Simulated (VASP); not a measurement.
Calculation: PBEsol GGA, VASP's PBE PAW potentials (set 64) (plane waves; VASP).

Input for VASP

### KPOINTS
```
K-points
0
G
  9 9 6
0 0 0
```

INCAR:
```
SYSTEM  =  MnSb
PREC  =  Accurate; ENCUT  =  520; LREAL  =  .FALSE.
LASPH  =  .TRUE.
EDIFF  =  1E-7; NELM  =  100; ALGO  =  Normal
LMAXMIX  =  4
ISMEAR  =  1; SIGMA  =  0.1
GGA  =  PS
MAGMOM  =  2*2.9 2*-0.1
ISPIN  =  2
IBRION  =  2; NSW  =  30; ISIF  =  4
EDIFFG  =  -0.01
LWAVE  =  .FALSE.; LCHARG  =  .FALSE.; LORBIT  =  10
```

### POSCAR
```
MnSb
1
    1.9931516907    -3.4522400693     0.0000000000
    1.9931516907     3.4522400693     0.0000000000
    0.0000000000     0.0000000000     5.4465790940
Mn Sb
2 2
Direct
  0.0000000000   0.0000000000   0.5000000000
  0.0000000000   0.0000000000   0.0000000000
  0.3333330000   0.6666670000   0.2500000000
  0.6666670000   0.3333330000   0.7500000000
```

POTCAR, in this order: Mn_pv Sb (PBE.64 set). Program: vasp_std.

The run wrote:

OSZICAR:
```
       N       E                     dE             d eps       ncg     rms          rms(c)
DAV:   1     0.322535242418E+03    0.32254E+03   -0.19016E+04  5304   0.146E+03
DAV:   2    -0.126831970364E+02   -0.33522E+03   -0.32479E+03  4914   0.407E+02
DAV:   3    -0.302599166778E+02   -0.17577E+02   -0.16959E+02  5964   0.101E+02
DAV:   4    -0.306482606263E+02   -0.38834E+00   -0.38681E+00  5183   0.145E+01
DAV:   5    -0.306559398438E+02   -0.76792E-02   -0.76776E-02  5622   0.242E+00    0.163E+01
DAV:   6    -0.318834524965E+02   -0.12275E+01   -0.37170E+01  5203   0.609E+01    0.194E+01
DAV:   7    -0.284663017814E+02    0.34172E+01   -0.15427E+01  5044   0.424E+01    0.612E+00
DAV:   8    -0.285118833267E+02   -0.45582E-01   -0.78448E-01  4946   0.482E+00    0.257E+00
DAV:   9    -0.284854840283E+02    0.26399E-01   -0.17594E-01  5170   0.372E+00    0.893E-01
DAV:  10    -0.284866865466E+02   -0.12025E-02   -0.11252E-02  5244   0.838E-01    0.582E-01
DAV:  11    -0.284865025884E+02    0.18396E-03   -0.76460E-04  5384   0.217E-01    0.310E-01
DAV:  12    -0.284864089534E+02    0.93635E-04   -0.43784E-04  5302   0.170E-01    0.140E-01
DAV:  13    -0.284864193676E+02   -0.10414E-04   -0.88356E-05  5447   0.690E-02    0.694E-02
DAV:  14    -0.284864246665E+02   -0.52989E-05   -0.25170E-05  5266   0.392E-02    0.354E-02
DAV:  15    -0.284864246083E+02    0.58220E-07   -0.36665E-06  5355   0.182E-02    0.162E-02
DAV:  16    -0.284864238263E+02    0.78207E-06   -0.81925E-07  5413   0.629E-03    0.565E-03
DAV:  17    -0.284864239432E+02   -0.11691E-06   -0.47241E-07  3319   0.653E-03    0.210E-03
DAV:  18    -0.284864240827E+02   -0.13955E-06   -0.58551E-08  2421   0.199E-03    0.729E-04
DAV:  19    -0.284864241339E+02   -0.51185E-07   -0.23886E-08  2421   0.858E-04
   1 F= -.28486424E+02 E0= -.28485865E+02  d E =-.284864E+02  mag=     5.6454
       N       E                     dE             d eps       ncg     rms          rms(c)
DAV:   1    -0.284866681475E+02   -0.24406E-03   -0.57943E-03  4928   0.590E-01    0.110E-01
DAV:   2    -0.284865175122E+02    0.15064E-03   -0.37112E-04  5472   0.183E-01    0.620E-02
DAV:   3    -0.284864925458E+02    0.24966E-04   -0.21318E-04  5206   0.161E-01    0.514E-02
DAV:   4    -0.284864685145E+02    0.24031E-04   -0.65481E-05  5277   0.765E-02    0.135E-02
DAV:   5    -0.284864687650E+02   -0.25052E-06   -0.31987E-06  4948   0.126E-02    0.608E-03
DAV:   6    -0.284864678953E+02    0.86974E-06   -0.45728E-07  4345   0.600E-03    0.246E-03
DAV:   7    -0.284864676773E+02    0.21796E-06   -0.63419E-08  2462   0.236E-03    0.118E-03
DAV:   8    -0.284864676462E+02    0.31170E-07   -0.17111E-08  2410   0.128E-03
   2 F= -.28486468E+02 E0= -.28485913E+02  d E =-.435123E-04  mag=     5.6473
```

File OUTCAR:
```
------------------------ aborting loop because EDIFF is reached ----------------------------------------
  FORCE on cell =-STRESS in cart. coord.  units (eV):
  Direction    XX          YY          ZZ          XY          YZ          ZX
  --------------------------------------------------------------------------------------
  Total        0.0103886      0.0103886      0.0585884      0.0000000      0.0000000      0.0000000
  in kB        0.2220614      0.2220614      1.2523531      0.0000000      0.0000000      0.0000000
  external PRESSURE =       0.5654920 kB  Pullay stress =       0.0000000 kB
  volume of cell :       74.95
      direct lattice vectors                 reciprocal lattice vectors
     1.992492367 -3.451098087 -0.000000000     0.250941990 -0.144881422 -0.000000000
     1.992492367  3.451098087  0.000000000     0.250941990  0.144881422  0.000000000
     0.000000000 -0.000000000  5.450184280     0.000000000 -0.000000000  0.183480035
 POSITION                                       TOTAL-FORCE (eV/Angst)
 -----------------------------------------------------------------------------------
      1.99249     -3.45110      2.72509        -0.000000     -0.000000      0.000000
      1.99249     -3.45110      5.45018        -0.000000     -0.000000      0.000000
      1.99249      1.15037      1.36255        -0.000000     -0.000000     -0.000000
      1.99249     -1.15037      4.08764         0.000000      0.000000      0.000000
 -----------------------------------------------------------------------------------
    total drift:                                0.000000     -0.000000     -0.000000
  FREE ENERGIE OF THE ION-ELECTRON SYSTEM (eV)
  ---------------------------------------------------
  free  energy   TOTEN  =       -28.4864676462 eV

  energy  without entropy=      -28.4848036999  energy(sigma->0) =      -28.48591300

 total charge

# of ion       s       p       d       tot
------------------------------------------
    1        0.301   6.266   5.143  11.711
    2        0.301   6.266   5.143  11.711
    3        1.121   1.318   0.063   2.502
    4        1.121   1.318   0.063   2.502
--------------------------------------------------
tot          2.845  15.169  10.412  28.425

 magnetization (x)

# of ion       s       p       d       tot
------------------------------------------
    1        0.027   0.028   2.801   2.856
    2        0.027   0.028   2.801   2.856
    3       -0.006  -0.111   0.006  -0.110
    4       -0.006  -0.111   0.006  -0.110
--------------------------------------------------
tot          0.043  -0.166   5.614   5.491

 reached required accuracy - stopping structural energy minimisation
```
(Selected blocks of OUTCAR.)

### CONTCAR
```
MnSb
   1.00000000000000
     1.9924923670648103   -3.4510980872325585   -0.0000000000000000
     1.9924923670648103    3.4510980872325585    0.0000000000000000
     0.0000000000000000   -0.0000000000000000    5.4501842796937288
  Mn              Sb
     2     2
Direct
     1.0000000000000000    0.0000000000000000    0.5000000000000000
     1.0000000000000000    0.0000000000000000    1.0000000000000000
     0.3333330000000032    0.6666669999999968    0.2500000000000000
     0.6666669999999968    0.3333330000000032    0.7500000000000000
```

The compound is MnSb in the NiAs type structure. This run relaxes it. Symmetry was kept, so distortions that lower it aren't found.
